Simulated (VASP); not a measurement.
VASP runs on PRu (a trial cell in the CrB structure, space group Cmcm) share one base input (PBE GGA, plane waves, VASP's PBE PAW potentials (set 64)) and change the settings named in each case.

File POSCAR:
```
PRu
10.2248260
  0.1892122174  -0.5000000000   0.0000000000
  0.1892122174   0.5000000000   0.0000000000
  0.0000000000   0.0000000000   0.3728843894
P Ru
2 2
Cartesian
  0.1892122174  -0.0640000000   0.0932210974
  0.1892122174   0.0640000000   0.2796632921
  0.1892122174  -0.3547500000   0.0932210974
  0.1892122174   0.3547500000   0.2796632921
```

File KPOINTS:
```
Automatic
0
Gamma
6 6 5
0 0 0
```

### INCAR
```
LWAVE = .False.
LMAXMIX = 4   # l cut-off of mixed one-centre charges
LCHARG = .False.
ALGO = Normal   # blocked Davidson
ISMEAR = 0
SIGMA = 0.05
EDIFF = 1E-6
LREAL = .False.   # projection in real space or not
GGA = PE   # PBE
SYSTEM = PRu
NELM = 100
ENCUT = 400   # plane-wave cut-off (eV)
ISIF = 2
PREC = Accurate
LASPH = .True.   # aspherical one-centre terms
```

POTCAR, in this order: P Ru_pv (PBE.64 set). Program: vasp_std.

| change | E(σ→0) (eV/atom) | pressure (GPa) | −TS (eV) | electronic steps |
|---|---|---|---|---|
| base run | -6.2270 | -27.52 | -0.0063 | 13 |
| NBANDS = 20 | -6.2264 | -27.47 | -0.0053 | 41 |
| NBANDS = 21 | -6.2270 | -27.52 | -0.0063 | 14 |
| NBANDS = 27 | -6.2270 | -27.52 | -0.0063 | 13 |
| NBANDS = 46 | -6.2270 | -27.53 | -0.0063 | 12 |

The structure was generated: PRu was put into the CrB type (Cmcm), which need not be its known phase. The cell was not relaxed at this level.
